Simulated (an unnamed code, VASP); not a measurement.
RbCu2 in VASP and in the unnamed code

The input INCAR:

```
SYSTEM = RbCu2
  ALGO = Normal
  EDIFF = 1E-7
  EDIFFG = -0.04
  ENCUT = 600
  GGA = PE
  IBRION = 2
  ISIF = 3
  ISMEAR = 0
  LASPH = .TRUE.
  LCHARG = .FALSE.
  LREAL = .FALSE.
  LWAVE = .FALSE.
  NELM = 60
  NSW = 90
  PREC = Accurate
  SIGMA = 0.1
```

Contents of KPOINTS:

```
k-points
0
G
  6 6 6
  0 0 0
```

The input POSCAR:

```
RbCu2
1.0
    0.0000000000      3.1944473040      3.1944473040
    3.1944473040      0.0000000000      3.1944473040
    3.1944473040      3.1944473040      0.0000000000
Rb Cu
1 2
Direct
    0.0000000000      0.0000000000      0.0000000000
    0.2500000000      0.2500000000      0.2500000000
    0.7500000000      0.7500000000      0.7500000000
```

Input for the unnamed code:

```yaml
crystal:
  lattice:
    - [0.0, 3.194447304, 3.194447304]
    - [3.194447304, 0.0, 3.194447304]
    - [3.194447304, 3.194447304, 0.0]
  atoms:
    - { symbol: Rb, position: [0.0, 0.0, 0.0] }
    - { symbol: Cu, position: [0.25, 0.25, 0.25] }
    - { symbol: Cu, position: [0.75, 0.75, 0.75] }
basis:
  ecutwfc: 420
kpoints:
  mp_grid: { grid: [6, 6, 6] }
hamiltonian:
  xc: pbe
scf:
  occupations: { method: gaussian, width: 0.1 }
  lower_state_search: "off"
output:
  forces: true
  stress: true
  eigenvalues: true
relax:
  adjacent_minimum: "off"
  f_tol: 0.04
  max_steps: 70
  cell: { stress_tol: 0.4 }
```

Alike in both runs: task relaxation of cell and atoms; functional PBE; k mesh 6 × 6 × 6; occupations gaussian, width 0.1 eV; no spin polarisation.

```csv
,VASP,unnamed code
version,VASP 6.6.1,unnamed code
potentials or method,"VASP PAW PBE potentials, release 64 (Rb_sv, Cu)","scalar-relativistic, plane waves, PAW"
plane-wave cutoff (eV),600,420
valence electrons in the cell,31,47
```

```tsv
	VASP	unnamed code	unnamed code less VASP
gap on the k mesh at the Fermi level, each at its own relaxed structure (eV)	none	none	-
relaxed volume (Å³/atom)	36.78	36.43	-0.352
relaxed cell length with the largest relative difference (Å)	5.384	5.367	-0.0172
energy change over the relaxation (meV/atom)	-432	-428	+4.0
```

A gap of «none» marks a metal or a gap that the smearing closes. The two sets of potentials don't hold the same shells in valence.

Caveats: the volume moved by over 15 % (VASP).

Time and hardware:

- unnamed code: 26 s of wall time on 1 thread of an Arm Neoverse V1, started by `dft run input.yaml --threads 1 --pin off --max-ram 2560MiB --backend cpu --events-out ev --progress --plain --runs-dir out`.

Each run was timed once on a host shared with other jobs, which can slow it. The unnamed code's time covers its whole relaxation, of 9 steps. The unnamed code was a development build.
